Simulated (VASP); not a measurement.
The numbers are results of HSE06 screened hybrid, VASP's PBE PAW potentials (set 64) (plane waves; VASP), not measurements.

Input for VASP

### KPOINTS
```
Automatic
0
G
1 1 1
0 0 0
```

### INCAR
```
AEXX  =  0.25
ALGO  =  Normal
EDIFF  =  1E-5
ENCUT  =  400
GGA  =  PE
HFSCREEN  =  0.2
ISIF  =  0
ISMEAR  =  0
ISPIN  =  2
ISYM  =  0
LASPH  =  .TRUE.
LCHARG  =  .FALSE.
LHFCALC  =  .TRUE.
LMAXMIX  =  4
LORBIT  =  10
LREAL  =  Auto
LWAVE  =  .FALSE.
MAGMOM  =  72*0.0139
NELECT  =  291.0
NELM  =  50
NELMIN  =  4
NUPDOWN  =  1
PREC  =  Normal
PRECFOCK  =  Fast
SIGMA  =  0.05
SYSTEM  =  Ga35GeN36
```

**POSCAR**
```
Ga35GeN36
10.5562840
  0.4611772374  -0.7987823951   0.0000000000
  0.4611772374   0.7987823951   0.0000000000
  0.0000000000   0.0000000000   0.9999999982
Ga N Ge
35 36 1
Cart
  0.1537116235  -0.0887704014   0.2498760020
  0.1536618445   0.0886691235   0.9996423844
  0.1531309929  -0.0890250810   0.7501257704
  0.1511778242   0.0886620941   0.5004614151
  0.3062721071   0.1781767607   0.2496783440
  0.3074585450   0.3550685635   0.9998633349
  0.3063245916   0.1779992358   0.7498871486
  0.3059681543   0.3568482708   0.5004879472
  0.4611786976   0.4437357685   0.2500042152
  0.4610576397   0.6211529919   0.9999665025
  0.4609920944   0.4438757790   0.7500661286
  0.4609857976   0.6212000969   0.4997650577
  0.3075004308  -0.3550579137   0.2499869199
  0.3072690707  -0.1774643302   0.9998381720
  0.3073856599  -0.3552810330   0.7505550867
  0.3060609346  -0.1792562461   0.5005131862
  0.4609626744  -0.0895810416   0.2498400701
  0.4610524327   0.0888200879   0.0008960710
  0.4606690218  -0.0897596203   0.7500450659
  0.6155948645   0.1779070937   0.2497650081
  0.6147310304   0.3550166224   0.9999491794
  0.6154771633   0.1778756492   0.7499494079
  0.6154631672   0.3565760147   0.5003429484
  0.4610966928  -0.6211942669   0.2497961002
  0.4611678955  -0.4438108039   0.0002619216
  0.4609180788  -0.6211525342   0.7503739983
  0.4609250241  -0.4438036202   0.4996367846
  0.6146501936  -0.3548809502   0.2499341727
  0.6148610226  -0.1774071706   0.9999999558
  0.6144687368  -0.3550440778   0.7505209151
  0.6154810659  -0.1790183228   0.5005565391
  0.7685200276  -0.0886961212   0.2500270036
  0.7685512561   0.0886858387   0.9996896130
  0.7685944674  -0.0889363334   0.7502111179
  0.7702048959   0.0885534912   0.5004551762
  0.1534574838  -0.0887985310   0.4383583322
  0.1535773978   0.0886708410   0.1878166453
  0.1536142386  -0.0888367016   0.9383224665
  0.1533612985   0.0884406022   0.6887144502
  0.3028270477   0.1798699956   0.4391520925
  0.3073472780   0.3552408318   0.1881319066
  0.3077746916   0.1773451711   0.9380462838
  0.3072222540   0.3552180571   0.6887165228
  0.4608430390   0.4436160746   0.4384482693
  0.4610525010   0.6213080440   0.1883441853
  0.4611223338   0.4436886763   0.9382929258
  0.4608930971   0.6211438816   0.6881063945
  0.3074779928  -0.3552574193   0.4380483511
  0.3073775525  -0.1775457481   0.1880375749
  0.3074251297  -0.3550741811   0.9386312492
  0.3068790166  -0.1776911483   0.6887975736
  0.4607706368  -0.0928247289   0.4393314005
  0.4609114765   0.0888931852   0.1896432234
  0.4610529303  -0.0882558926   0.9382121135
  0.4608645299   0.0886612259   0.6866724981
  0.6182786576   0.1794698800   0.4392535861
  0.6148833422   0.3549801013   0.1881570694
  0.6144225539   0.1772609598   0.9381127366
  0.6146323793   0.3550791417   0.6886733295
  0.4607500835  -0.6208979251   0.4378565017
  0.4611471554  -0.4437719201   0.1882372290
  0.4611019272  -0.6212414399   0.9384317461
  0.4609522327  -0.4438011738   0.6881268988
  0.6141243638  -0.3549916939   0.4379691994
  0.6147648134  -0.1773076759   0.1881616004
  0.6148120929  -0.3549608950   0.9386457630
  0.6147153234  -0.1774431102   0.6888545959
  0.7683622941  -0.0888610591   0.4384749749
  0.7685115658   0.0887608585   0.1879474943
  0.7685479012  -0.0888145763   0.9384114185
  0.7684684088   0.0885026656   0.6887387861
  0.4605093527   0.0888878105   0.4961078721
```

POTCAR, in this order: Ga N Ge (PBE.64 set). Program: vasp_gam. Read from the step before: WAVECAR.

The run wrote:

OSZICAR:
```
       N       E                     dE             d eps       ncg     rms          rms(c)
DAV:   1    -0.517494896686E+03   -0.51749E+03   -0.22559E+01   732   0.124E+01    0.941E+00
DAV:   2    -0.517656033320E+03   -0.16114E+00   -0.71384E-01   870   0.141E+00    0.645E+00
DAV:   3    -0.517608916552E+03    0.47117E-01   -0.21061E-02   843   0.355E-01    0.374E+00
DAV:   4    -0.517588804768E+03    0.20112E-01   -0.15386E-02   825   0.222E-01    0.212E+00
DAV:   5    -0.517582805851E+03    0.59989E-02   -0.41022E-03   843   0.117E-01    0.117E+00
DAV:   6    -0.517580631198E+03    0.21747E-02   -0.89473E-04   852   0.677E-02    0.651E-01
DAV:   7    -0.517579896618E+03    0.73458E-03   -0.34875E-04   840   0.455E-02    0.360E-01
DAV:   8    -0.517579660103E+03    0.23652E-03   -0.10899E-04   840   0.253E-02    0.200E-01
DAV:   9    -0.517579586024E+03    0.74078E-04   -0.36281E-05   639   0.138E-02    0.110E-01
DAV:  10    -0.517579565449E+03    0.20575E-04   -0.13819E-05   444   0.869E-03    0.603E-02
DAV:  11    -0.517579561368E+03    0.40817E-05   -0.59928E-06   471   0.463E-03
   1 F= -.51757956E+03 E0= -.51757956E+03  d E =-.149193E-11  mag=     1.0000
```

File OUTCAR:
```
------------------------ aborting loop because EDIFF is reached ----------------------------------------
  volume of cell :      866.68
      direct lattice vectors                 reciprocal lattice vectors
     4.868317893 -8.432173817  0.000000000     0.102704879 -0.059296690  0.000000000
     4.868317893  8.432173817  0.000000000     0.102704879  0.059296690  0.000000000
     0.000000000  0.000000000 10.556283981     0.000000000  0.000000000  0.094730305
  FREE ENERGIE OF THE ION-ELECTRON SYSTEM (eV)
  ---------------------------------------------------
  free  energy   TOTEN  =      -517.5795613677 eV

  energy  without entropy=     -517.5795613677  energy(sigma->0) =     -517.57956137

  exchange ACFDT corr.  =         0.00000000  see jH, gK, PRB 81, 115126

 total charge

# of ion       s       p       d       tot
------------------------------------------
    1        1.031   1.395   0.382   2.808
    2        1.029   1.398   0.383   2.811
    3        1.030   1.402   0.385   2.817
    4        1.033   1.413   0.388   2.835
    5        1.028   1.393   0.380   2.802
    6        1.029   1.398   0.383   2.810
    7        1.030   1.394   0.380   2.804
    8        1.033   1.412   0.388   2.833
    9        1.031   1.395   0.382   2.808
   10        1.029   1.398   0.383   2.810
   11        1.030   1.401   0.385   2.816
   12        1.029   1.402   0.385   2.816
   13        1.030   1.397   0.383   2.810
   14        1.029   1.398   0.383   2.811
   15        1.030   1.399   0.383   2.813
   16        1.033   1.411   0.387   2.832
   17        1.028   1.393   0.380   2.802
   18        1.028   1.396   0.383   2.807
   19        1.030   1.394   0.381   2.804
   20        1.028   1.393   0.380   2.802
   21        1.029   1.397   0.383   2.809
   22        1.030   1.394   0.380   2.804
   23        1.033   1.412   0.388   2.832
   24        1.030   1.397   0.383   2.810
   25        1.029   1.400   0.384   2.814
   26        1.030   1.399   0.383   2.813
   27        1.026   1.400   0.385   2.811
   28        1.030   1.398   0.383   2.811
   29        1.029   1.398   0.383   2.810
   30        1.030   1.398   0.383   2.811
   31        1.033   1.412   0.387   2.832
   32        1.031   1.395   0.382   2.808
   33        1.029   1.398   0.383   2.810
   34        1.030   1.401   0.385   2.815
   35        1.033   1.412   0.388   2.833
   36        1.244   2.448   0.000   3.692
   37        1.246   2.448   0.000   3.694
   38        1.246   2.449   0.000   3.694
   39        1.246   2.449   0.000   3.695
   40        1.272   2.419   0.000   3.691
   41        1.246   2.448   0.000   3.694
   42        1.246   2.446   0.000   3.692
   43        1.246   2.449   0.000   3.695
   44        1.244   2.448   0.000   3.692
   45        1.247   2.446   0.000   3.693
   46        1.246   2.449   0.000   3.694
   47        1.248   2.447   0.000   3.695
   48        1.248   2.450   0.000   3.698
   49        1.246   2.448   0.000   3.694
   50        1.246   2.448   0.000   3.694
   51        1.246   2.449   0.000   3.695
   52        1.272   2.420   0.000   3.691
   53        1.245   2.442   0.000   3.688
   54        1.246   2.446   0.000   3.692
   55        1.252   2.431   0.000   3.683
   56        1.272   2.419   0.000   3.691
   57        1.246   2.448   0.000   3.694
   58        1.246   2.446   0.000   3.692
   59        1.246   2.449   0.000   3.695
   60        1.249   2.450   0.000   3.698
   61        1.245   2.450   0.000   3.695
   62        1.246   2.448   0.000   3.695
   63        1.246   2.447   0.000   3.693
   64        1.248   2.450   0.000   3.698
   65        1.246   2.448   0.000   3.694
   66        1.246   2.448   0.000   3.694
   67        1.246   2.449   0.000   3.694
   68        1.244   2.448   0.000   3.692
   69        1.246   2.448   0.000   3.694
   70        1.246   2.449   0.000   3.695
   71        1.246   2.449   0.000   3.695
   72        1.193   1.051   0.198   2.442
--------------------------------------------------
tot         82.185 138.073  13.625 233.883

 magnetization (x)

# of ion       s       p       d       tot
------------------------------------------
    1        0.004   0.000  -0.000   0.004
    2        0.000  -0.000   0.000   0.000
    3        0.002   0.000   0.000   0.002
    4        0.004   0.010   0.002   0.016
    5        0.001   0.002   0.001   0.004
    6        0.000  -0.000   0.000   0.000
    7        0.001   0.002   0.001   0.004
    8        0.004   0.010   0.002   0.016
    9        0.004   0.000  -0.000   0.004
   10        0.001  -0.000  -0.000   0.001
   11        0.002   0.000   0.000   0.002
   12       -0.000   0.001  -0.000   0.001
   13        0.003   0.001   0.000   0.004
...
```
(Selected blocks of OUTCAR.)

The cell is charged, with a uniform compensating background. The supercell is sampled at Γ alone, which is coarse: total energies, pressure and levels can be off, energies of defects by several tenths of an eV.

The cell is a supercell with a defect, built from GaN (wurtzite): Ge_Ga, charge -2. The cell's shape comes from a PBE relaxation.
